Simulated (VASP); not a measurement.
Four VASP jobs (plane waves, PAW):

A. LiBr (rock salt), 2 atoms, LDA, static run, 520 eV, 9×9×9 Γ-centred mesh
B. MgSe (rock salt), 2 atoms, PBEsol, DFPT for ε, Born charges and Γ modes, 400 eV, 8×8×8 Γ-centred mesh
C. SrTiO₃ (cubic perovskite), 5 atoms, PBE, static run, 520 eV, 7×7×7 Γ-centred mesh
D. MgSnAs$_{2}$ (space group I-42d), 8 atoms, LDA, optics run with many empty bands, 400 eV, 12×12×12 Γ-centred mesh

The timings are rough (shared machines, no repeats); factors under 2 mean little.

**Question.** Order them by core time, cheapest first.

**Answer.** A (7 core-seconds), C (30 core-seconds), B (2 core-minutes), D (40 core-minutes)
